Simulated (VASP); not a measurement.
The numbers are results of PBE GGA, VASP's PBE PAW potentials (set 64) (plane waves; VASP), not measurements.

Input for VASP

KPOINTS:
```
K-points
0
Gamma
10 10 10
```

**POSCAR**
```
ScAs
1
    0.0000000000     2.7411250000     2.7411250000
    2.7411250000     0.0000000000     2.7411250000
    2.7411250000     2.7411250000     0.0000000000
Sc As
1 1
Direct
  0.0000000000   0.0000000000   0.0000000000
  0.5000000000   0.5000000000   0.5000000000
```

INCAR:
```
SYSTEM = ScAs
PREC = Accurate
ENCUT = 400
EDIFF = 1E-6
NELM = 100
ALGO = Normal
LREAL = .FALSE.
LASPH = .TRUE.
ISMEAR = 1
SIGMA = 0.1
GGA = PE
LMAXMIX = 4
LWAVE = .FALSE.
LCHARG = .FALSE.
ISIF = 2
```

POTCAR, in this order: Sc_sv As (PBE.64 set). Program: vasp_std.

Task: Predict the energy per atom (σ→0).

Result: 
```
Quantity                        Value
---------------------  --------------
energy per atom (σ→0)  -6.833 eV/atom
```

OSZICAR:
```
...
DAV:   7    -0.136723932252E+02    0.21647E-01   -0.18219E-01  1928   0.405E+00    0.140E+00
DAV:   8    -0.136682526571E+02    0.41406E-02   -0.42601E-02  1704   0.260E+00    0.389E-01
DAV:   9    -0.136659362023E+02    0.23165E-02   -0.10309E-02  1820   0.139E+00    0.158E-01
DAV:  10    -0.136662142111E+02   -0.27801E-03   -0.12221E-03  1828   0.483E-01    0.122E-01
DAV:  11    -0.136659921878E+02    0.22202E-03   -0.81348E-04  1800   0.378E-01    0.125E-02
DAV:  12    -0.136659929532E+02   -0.76541E-06   -0.15093E-05  1804   0.378E-02    0.399E-03
DAV:  13    -0.136659932956E+02   -0.34239E-06   -0.74424E-07   988   0.131E-02
   1 F= -.13665993E+02 E0= -.13665724E+02  d E =-.806933E-03
```

The structure comes from a computed database's ScAs entry (Fm-3m); how it stands against other phases isn't given here. The cell was not relaxed at this level.
